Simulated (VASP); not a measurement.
# ScMo (Pm-3m) in VASP: further runs

ScMo is run at these levels: PBEsol; tasks: single point.

All numbers are computed with VASP 6.6.1; they aren't measurements. Logs are shortened: lines on timing, memory, paths and dates and some standing lists are left out, and cuts for length are marked.

## Step 1: The cell of the first run

Symmetry: Pm-3m, No. 221, cubic system. The conventional cell has a = 3.268 Å, b = 3.268 Å, c = 3.268 Å, α = 90.00°, β = 90.00°, γ = 90.00°. Within 3.7 Å of Sc (site symmetry m-3m) lie 8 Mo at 2.83 Å and 6 Sc at 3.27 Å. Mo (site symmetry m-3m) has 8 Sc at 2.83 Å and 6 Mo at 3.27 Å within 3.7 Å.

## Step 2: Single point, PBEsol

INCAR reads:

```
SYSTEM = ScMo
ALGO = Normal ; EDIFF = 1E-7
ENCUT = 520 ; GGA = PS
ISIF = 2 ; ISMEAR = -1
LASPH = .True. ; LCHARG = .False.
LREAL = .False. ; LWAVE = .False.
NBANDS = 20 ; NELM = 100
PREC = Accurate ; SIGMA = 0.05
```

KPOINTS reads:

```
k-points
0
Gamma
  7 7 7
  0 0 0
```

POSCAR reads:

```
ScMo
1.0
    3.2683867380      0.0000000000      0.0000000000
    0.0000000000      3.2683867380      0.0000000000
    0.0000000000      0.0000000000      3.2683867380
Sc Mo
1 1
Direct
    0.0000000000      0.0000000000      0.0000000000
    0.5000000000      0.5000000000      0.5000000000
```

Potentials or basis: VASP PAW PBE potentials, release 64 (Sc_sv, Mo_sv).

Run with:

```sh
$ cat potpaw_PBE.64/Sc_sv/POTCAR potpaw_PBE.64/Mo_sv/POTCAR > POTCAR
$ mpirun -np 1 vasp_std > vasp.out
```

OUTCAR:

```text
SYSTEM = ScMo
   EDIFF = 1E-7
   ENCUT = 520
   GGA = PS
   ISIF = 2
   ISMEAR = -1
   LASPH = .True.
   LREAL = .False.
   NELM = 100
   PREC = Accurate

 ion  position               nearest neighbor table
   1  0.000  0.000  0.000-   2 2.83   2 2.83   2 2.83   2 2.83   2 2.83   2 2.83   2 2.83   2 2.83

   2  0.500  0.500  0.500-   1 2.83   1 2.83   1 2.83   1 2.83   1 2.83   1 2.83   1 2.83   1 2.83

  LATTYP: Found a simple cubic cell.
 ALAT       =     3.2683867380

  Lattice vectors:

 A1 = (   3.2683867380,   0.0000000000,   0.0000000000)
 A2 = (   0.0000000000,   3.2683867380,   0.0000000000)
 A3 = (   0.0000000000,   0.0000000000,   3.2683867380)

Analysis of symmetry for initial positions (statically):
=====================================================================
 Subroutine PRICEL returns:
 Original cell was already a primitive cell.

 Routine SETGRP: Setting up the symmetry group for a
 simple cubic supercell.

 Subroutine GETGRP returns: Found 48 space group operations
 (whereof 48 operations were pure point group operations)
 out of a pool of 48 trial point group operations.

The static configuration has the point symmetry O_h .

Analysis of symmetry for dynamics (positions and initial velocities):
=====================================================================
 Subroutine PRICEL returns:
 Original cell was already a primitive cell.

 Routine SETGRP: Setting up the symmetry group for a
 simple cubic supercell.

 Subroutine GETGRP returns: Found 48 space group operations
 (whereof 48 operations were pure point group operations)
 out of a pool of 48 trial point group operations.

The dynamic configuration has the point symmetry O_h .

 Subroutine INISYM returns: Found 48 space group operations
 (whereof 48 operations are pure point group operations),
 and found     1 'primitive' translations

----------------------------------------------------------------------------------------

                                     Primitive cell

  volume of cell :      34.9141

  direct lattice vectors                    reciprocal lattice vectors
     3.268386738  0.000000000  0.000000000     0.305961344  0.000000000  0.000000000
     0.000000000  3.268386738  0.000000000     0.000000000  0.305961344  0.000000000
     0.000000000  0.000000000  3.268386738     0.000000000  0.000000000  0.305961344

  length of vectors
     3.268386738  3.268386738  3.268386738     0.305961344  0.305961344  0.305961344

  position of ions in fractional coordinates (direct lattice)
     0.000000000  0.000000000  0.000000000
     0.500000000  0.500000000  0.500000000

  ion indices of the primitive-cell ions
   primitive index   ion index
                 1           1
                 2           2

----------------------------------------------------------------------------------------

 KPOINTS: k-points

Automatic generation of k-mesh.
 Grid dimensions read from file:
 generate k-points for:    7    7    7

 Generating k-lattice:

  Cartesian coordinates                     Fractional coordinates (reciprocal lattice)
     0.043708763  0.000000000  0.000000000     0.142857143  0.000000000  0.000000000
     0.000000000  0.043708763  0.000000000     0.000000000  0.142857143  0.000000000
     0.000000000  0.000000000  0.043708763     0.000000000  0.000000000  0.142857143

  Length of vectors
     0.043708763  0.043708763  0.043708763

  Shift w.r.t. Gamma in fractional coordinates (k-lattice)
     0.000000000  0.000000000  0.000000000

 Subroutine IBZKPT returns following result:
 ===========================================

 Found     20 irreducible k-points:

 Following reciprocal coordinates:
            Coordinates               Weight
  0.000000  0.000000  0.000000      1.000000
  0.142857  0.000000  0.000000      6.000000
  0.285714  0.000000  0.000000      6.000000
  0.428571  0.000000  0.000000      6.000000
  0.142857  0.142857  0.000000     12.000000
  0.285714  0.142857  0.000000     24.000000
[... 12 lines left out ...]
  0.428571  0.428571  0.285714     24.000000
  0.428571  0.428571  0.428571      8.000000
   k-points           NKPTS =     20   k-points in BZ     NKDIM =     20   number of bands    NBANDS=     20
   number of dos      NEDOS =    301   number of ions     NIONS =      2
   total plane-waves  NPLWV =  13824
   dimension x,y,z NGX =    24 NGY =   24 NGZ =   24
   dimension x,y,z NGXF=    48 NGYF=   48 NGZF=   48
   ions per type =               1   1
   NGX,Y,Z   is equivalent  to a cutoff of  12.21, 12.21, 12.21 a.u.
   NGXF,Y,Z  is equivalent  to a cutoff of  24.42, 24.42, 24.42 a.u.
 SYSTEM =  ScMo
   PREC   = accura    normal or accurate (medium, high low for compatibility)
   ISTART =      0    job   : 0-new  1-cont  2-samecut
   ICHARG =      2    charge: 1-file 2-atom 10-const
   ISPIN  =      1    spin polarized calculation?
   LNONCOLLINEAR =      F non collinear calculations
   LSORBIT =      F    spin-orbit coupling
   LASPH  =      T    aspherical Exc in radial PAW
   ENCUT  =  520.0 eV  38.22 Ry    6.18 a.u.   6.08  6.08  6.08*2*pi/ulx,y,z
   NELM   =    100;   NELMIN=  2; NELMDL= -5     # of ELM steps
   EDIFF  = 0.1E-06   stopping-criterion for ELM
   LREAL  =      F    real-space projection
   EDIFFG = 0.1E-05   stopping-criterion for IOM
   NSW    =      0    number of steps for IOM
   IBRION =     -1    ionic relax: 0-MD 1-quasi-New 2-CG
   NFREE  =      0    steps in history (QN), initial steepest desc. (CG)
   ISIF   =      2    stress and relaxation
   ISYM   =      2    0-nonsym 1-usesym 2-fastsym
   POTIM  = 0.5000    time-step for ionic-motion
   TEBEG  =    0.0;   TEEND  =   0.0 temperature during run
   PSTRESS=    0.0 pullay stress
   NELECT =      25.0000    total number of electrons
   NUPDOWN=      -1.0000    fix difference up-down
   EMIN   =  10.00;   EMAX   =-10.00  energy-range for DOS
   EFERMI =   0.00;   METHOD = LEGACY
   ISMEAR =    -1;   SIGMA  =   0.05  broadening in eV -4-tet -1-fermi 0-gaus
   EFERMI_NEDOS =   21; number of points for ismear=-14 and -15
   IALGO  =     38    algorithm
   IMIX   =      4    mixing-type and parameters
     AMIX     =   0.40;   BMIX     =  1.00
     AMIX_MAG =   1.60;   BMIX_MAG =  1.00
  volume/ion in A,a.u.               =      17.46       117.81
  Fermi-wavevector in a.u.,A,eV,Ry     =   1.464608  2.767708 29.185538  2.145077
  Thomas-Fermi vector in A             =   2.580564
   LORBIT       =      0    0 simple, 1 ext, 2 COOP (PROOUT), +10 PAW based schemes
   GGA     = PS    functional components
   LHFCALC =     F    Hartree Fock is set to
   AEXX    =    0.0000 exact exchange contribution
   IVDW    =     0    specifies the selected vdW correction
   LEPSILON=     F    determine dielectric tensor
   LRPA    =     F    only Hartree local field effects (RPA)
 non-spin polarized calculation
  energy-cutoff  :      520.00
  volume of cell :       34.91
 maximum number of plane-waves:       955
   NGX = 13   NGY = 13   NGZ = 13

 number of electron      24.9999993 magnetization

 Free energy of the ion-electron system (eV)
  ---------------------------------------------------
  ext. energy  EPLUGINS =         0.00000000
  ---------------------------------------------------
  free energy    TOTEN  =       -17.64316803 eV

  energy without entropy =      -17.61408966  energy(sigma->0) =      -17.62862884

 E-fermi :   7.8504     XC(G=0): -12.1874

 val. band max:        7.8345037745   @ k =   0.4286   0.1429   0.0000
 cond. band min:       7.8997714669   @ k =   0.2857   0.1429   0.0000
 fundamental gap:      0.0652676923
 Fermi energy:         7.8504054079

 k-point     1 :       0.0000    0.0000    0.0000
  band No.  band energies     occupation
      1     -52.1783      2.00000
      2     -40.1143      2.00000
      3     -26.2540      2.00000
      4     -26.2540      2.00000
      5     -26.2540      2.00000
      6     -18.7853      2.00000
[... 12 lines left out ...]
     19      13.3492      0.00000
     20      16.9247      0.00000

 k-point     2 :       0.1429    0.0000    0.0000
  band No.  band energies     occupation
      1     -52.1757      2.00000
      2     -40.1114      2.00000
      3     -26.2850      2.00000
      4     -26.2490      2.00000
      5     -26.2490      2.00000
      6     -18.8391      2.00000
[... 12 lines left out ...]
     19      13.1063      0.00000
     20      15.8871      0.00000

 k-point     3 :       0.2857    0.0000    0.0000
  band No.  band energies     occupation
      1     -52.1696      2.00000
      2     -40.1048      2.00000
      3     -26.3539      2.00000
      4     -26.2375      2.00000
      5     -26.2375      2.00000
      6     -18.9579      2.00000
[... 12 lines left out ...]
     19      12.5083      0.00000
     20      14.1268      0.00000

 k-point     4 :       0.4286    0.0000    0.0000
  band No.  band energies     occupation
      1     -52.1647      2.00000
      2     -40.0996      2.00000
      3     -26.4086      2.00000
      4     -26.2283      2.00000
      5     -26.2283      2.00000
      6     -19.0514      2.00000
[... 12 lines left out ...]
     19      11.9271      0.00000
     20      13.3849      0.00000

 k-point     5 :       0.1429    0.1429    0.0000
  band No.  band energies     occupation
      1     -52.1730      2.00000
      2     -40.1081      2.00000
      3     -26.2878      2.00000
      4     -26.2752      2.00000
      5     -26.2442      2.00000
      6     -18.8519      2.00000
[... 12 lines left out ...]
     19      13.4226      0.00000
     20      16.4757      0.00000
[... 261 lines left out ...]
      6     -18.9192      2.00000
[... 12 lines left out ...]
     19      13.4106      0.00000
     20      17.8985      0.00000

 k-point    18 :       0.4286    0.2857    0.2857
  band No.  band energies     occupation
      1     -52.1488      2.00000
      2     -40.0697      2.00000
      3     -26.4053      2.00000
      4     -26.3401      2.00000
      5     -26.3290      2.00000
      6     -18.9913      2.00000
[... 12 lines left out ...]
     19      14.5972      0.00000
     20      15.9925      0.00000

 k-point    19 :       0.4286    0.4286    0.2857
  band No.  band energies     occupation
      1     -52.1444      2.00000
      2     -40.0617      2.00000
      3     -26.3988      2.00000
      4     -26.3987      2.00000
      5     -26.3236      2.00000
      6     -18.9889      2.00000
[... 12 lines left out ...]
     19      15.6504      0.00000
     20      16.3708      0.00000

 k-point    20 :       0.4286    0.4286    0.4286
  band No.  band energies     occupation
      1     -52.1400      2.00000
      2     -40.0539      2.00000
      3     -26.3876      2.00000
      4     -26.3844      2.00000
      5     -26.3844      2.00000
      6     -19.0015      2.00000
[... 12 lines left out ...]
     19      16.8921      0.00000
     20      17.7144      0.00000

------------------------ aborting loop because EDIFF is reached ----------------------------------------

  FORCE on cell =-STRESS in cart. coord.  units (eV):
  Direction    XX          YY          ZZ          XY          YZ          ZX
  --------------------------------------------------------------------------------------
  -------------------------------------------------------------------------------------
  Total        0.0726036      0.0726036      0.0726036      0.0000000      0.0000000      0.0000000
  in kB        3.3317210      3.3317210      3.3317210      0.0000000      0.0000000      0.0000000
  external PRESSURE =       3.3317210 kB  Pullay stress =       0.0000000 kB

 VOLUME and BASIS-vectors are now :
 -----------------------------------------------------------------------------
  energy-cutoff  :      520.00
  volume of cell :       34.91
      direct lattice vectors                 reciprocal lattice vectors
     3.268386738  0.000000000  0.000000000     0.305961344  0.000000000  0.000000000
     0.000000000  3.268386738  0.000000000     0.000000000  0.305961344  0.000000000
     0.000000000  0.000000000  3.268386738     0.000000000  0.000000000  0.305961344

 POSITION                                       TOTAL-FORCE (eV/Angst)
 -----------------------------------------------------------------------------------
      0.00000      0.00000      0.00000         0.000000      0.000000      0.000000
      1.63419      1.63419      1.63419         0.000000      0.000000      0.000000
 -----------------------------------------------------------------------------------
    total drift:                                0.000000      0.000000     -0.000000

  FREE ENERGIE OF THE ION-ELECTRON SYSTEM (eV)
  ---------------------------------------------------
  free  energy   TOTEN  =       -17.6431680306 eV

  energy  without entropy=      -17.6140896588  energy(sigma->0) =      -17.62862884
```

Wall time 28 s (1 thread of AMD EPYC 7R13, shared host); peak memory 0.11 GiB.

Results:

```
Free energy            : -17.6432 eV
Pressure               : 0.3 GPa
Band gap on the k mesh : zero (an odd number of electrons rules out a gap without spin polarisation)
```

Caveat: the PAW data sets were made with another functional, which shifts forces and pressure a little.

## Step 3: Single point, PBEsol

INCAR: that of step 2 with these lines changed.

```diff
@@ -6,3 +6,3 @@
 LREAL = .False. ; LWAVE = .False.
-NBANDS = 20 ; NELM = 100
+NBANDS = 20 ; NELM = 80
 PREC = Accurate ; SIGMA = 0.05
```

KPOINTS reads:

```
k-points
0
Gamma
  8 8 8
  0 0 0
```

POSCAR reads:

```
ScMo
1.0
    3.2705344848      0.0000000000      0.0000000000
    0.0000000000      3.2705344848      0.0000000000
    0.0000000000      0.0000000000      3.2705344848
Sc Mo
1 1
Direct
    0.0000000000      0.0000000000      0.0000000000
    0.5000000000      0.5000000000      0.5000000000
```

Potentials or basis: VASP PAW PBE potentials, release 64 (Sc_sv, Mo_sv).

Run with:

```sh
$ cat potpaw_PBE.64/Sc_sv/POTCAR potpaw_PBE.64/Mo_sv/POTCAR > POTCAR
$ mpirun -np 1 vasp_std > vasp.out
```

It took 42 s on 1 thread of AMD EPYC 7R13, shared host; peak memory 0.12 GiB.

Results (log left out):

| Property | Result |
| --- | --- |
| Free energy | -17.5774 eV |
| Pressure | 0.3 GPa |
| Band gap on the k mesh | zero (an odd number of electrons rules out a gap without spin polarisation) |

Levels at points of the mesh, in eV from the Fermi level:
```
           k point  band 8  band 9  band 10  band 11  band 12  band 13  band 14  band 15  band 16  band 17
(0.00, 0.00, 0.00)  -26.57   -5.79    -3.11    -3.11     0.61     0.61     0.61     3.65     3.65     5.53
(0.50, 0.00, 0.00)  -26.58   -2.92    -1.87    -1.56     0.23     0.23     0.86     1.58     2.59     2.59
(0.50, 0.50, 0.00)  -26.55   -3.24    -3.09    -1.08    -1.08     1.97     1.97     2.72     2.99     4.05
(0.50, 0.50, 0.50)  -26.79   -1.62    -1.62    -1.62     0.23     0.23     0.23     2.82     2.82     5.20
```

Caveat: the PAW data sets were made with another functional, which shifts forces and pressure a little.

## Step 4: Single point, PBEsol

This run uses another cell than the first one, of 17.23 Å³/atom.

INCAR reads:

```
  PREC = Accurate
  ENCUT = 520
  EDIFF = 1E-6
  ISMEAR = -1
  SIGMA = 0.05
  LREAL = False
  LASPH = True
  NELM = 80
  ALGO = Normal
  ISIF = 2
  LWAVE = False
  LCHARG = True
  GGA = PS
  LELF = True
  LVHAR = True
  NBANDS = 20
```

KPOINTS reads:

```
regular mesh
0
Gamma
  8 8 8
```

POSCAR reads:

```
ScMo
1.0
    3.2540993608      0.0000000000      0.0000000000
    0.0000000000      3.2540993608      0.0000000000
    0.0000000000      0.0000000000      3.2540993608
Sc Mo
1 1
Direct
    0.0000000000      0.0000000000      0.0000000000
    0.5000000000      0.5000000000      0.5000000000
```

Run with:

```sh
$ cat potpaw_PBE.64/Sc_sv/POTCAR potpaw_PBE.64/Mo_sv/POTCAR > POTCAR
$ mpirun -np 1 vasp_std > vasp.out
```

Wall time 36 s (1 thread of AMD EPYC 7R13, shared host); peak memory 0.12 GiB.

The run converged. Its results:

| Item | Value |
| --- | --- |
| Free energy | -17.5729 eV |
| Pressure | 2.3 GPa |
| Band gap on the k mesh | zero (an odd number of electrons rules out a gap without spin polarisation) |

Levels at points of the mesh, in eV from the Fermi level:
| k point | band 8 | band 9 | band 10 | band 11 | band 12 | band 13 | band 14 | band 15 | band 16 | band 17 |
| --- | --- | --- | --- | --- | --- | --- | --- | --- | --- | --- |
| (0.00, 0.00, 0.00) | -26.52 | -5.81 | -3.18 | -3.18 | 0.61 | 0.61 | 0.61 | 3.70 | 3.70 | 5.62 |
| (0.50, 0.00, 0.00) | -26.53 | -2.92 | -1.86 | -1.60 | 0.24 | 0.24 | 0.84 | 1.60 | 2.61 | 2.61 |
| (0.50, 0.50, 0.00) | -26.50 | -3.29 | -3.14 | -1.11 | -1.11 | 2.04 | 2.04 | 2.77 | 3.04 | 4.11 |
| (0.50, 0.50, 0.50) | -26.76 | -1.63 | -1.63 | -1.63 | 0.23 | 0.23 | 0.23 | 2.88 | 2.88 | 5.27 |

Caveat: the PAW data sets were made with another functional, which shifts forces and pressure a little.

## Step 5: Single point, PBEsol

INCAR reads:

```
ALGO = Normal
EDIFF = 1E-7
ENCUT = 520
GGA = PS
ISIF = 2
ISMEAR = -1
LASPH = True
LCHARG = True
LELF = True
LREAL = False
LVHAR = True
LWAVE = False
NBANDS = 20
NELM = 60
PREC = Accurate
SIGMA = 0.05
```

KPOINTS reads:

```
k-points
0
Gamma
  8 8 8
```

POSCAR reads:

```
ScMo
1.0
    3.2705344848      0.0000000000      0.0000000000
    0.0000000000      3.2705344848      0.0000000000
    0.0000000000      0.0000000000      3.2705344848
Sc Mo
1 1
Direct
    0.0000000000      0.0000000000      0.0000000000
    0.5000000000      0.5000000000      0.5000000000
```

Run with:

```sh
$ cat potpaw_PBE.64/Sc_sv/POTCAR potpaw_PBE.64/Mo_sv/POTCAR > POTCAR
$ mpirun -np 1 vasp_std > vasp.out
```

Wall time 38 s (1 thread of AMD EPYC 7R13, shared host); peak memory 0.12 GiB.

The run converged. Its results:

| Property | Result |
| --- | --- |
| Free energy | -17.5774 eV |
| Pressure | 0.3 GPa |
| Band gap on the k mesh | zero (an odd number of electrons rules out a gap without spin polarisation) |

Levels at points of the mesh, in eV from the Fermi level:
| k point | band 10 | band 11 | band 12 | band 13 | band 14 | band 15 |
| --- | --- | --- | --- | --- | --- | --- |
| (0.00, 0.00, 0.00) | -3.11 | -3.11 | 0.61 | 0.61 | 0.61 | 3.65 |
| (0.50, 0.00, 0.00) | -1.87 | -1.56 | 0.23 | 0.23 | 0.86 | 1.58 |
| (0.50, 0.50, 0.00) | -3.09 | -1.08 | -1.08 | 1.97 | 1.97 | 2.72 |
| (0.50, 0.50, 0.50) | -1.62 | -1.62 | 0.23 | 0.23 | 0.23 | 2.82 |

Caveat: the PAW data sets were made with another functional, which shifts forces and pressure a little.

## Step 6: Overview

```csv
cell,k mesh,gap on the mesh (eV),pressure (GPa)
"a = 3.268 Å, 2 atoms",7 × 7 × 7,none,0.3
"a = 3.271 Å, 2 atoms",8 × 8 × 8,none,0.3
"a = 3.254 Å, 2 atoms",8 × 8 × 8,none,2.3
```

Alike in all rows: task single point; level PBEsol; potentials or basis VASP PAW PBE potentials, release 64 (Sc_sv, Mo_sv); no spin polarisation; cutoff (eV) 520; smearing fermi-dirac 0.05 eV.

Caveats: the PAW data sets were made with another functional, which shifts forces and pressure a little.

Absolute energies hang on the potentials; compare differences alone.
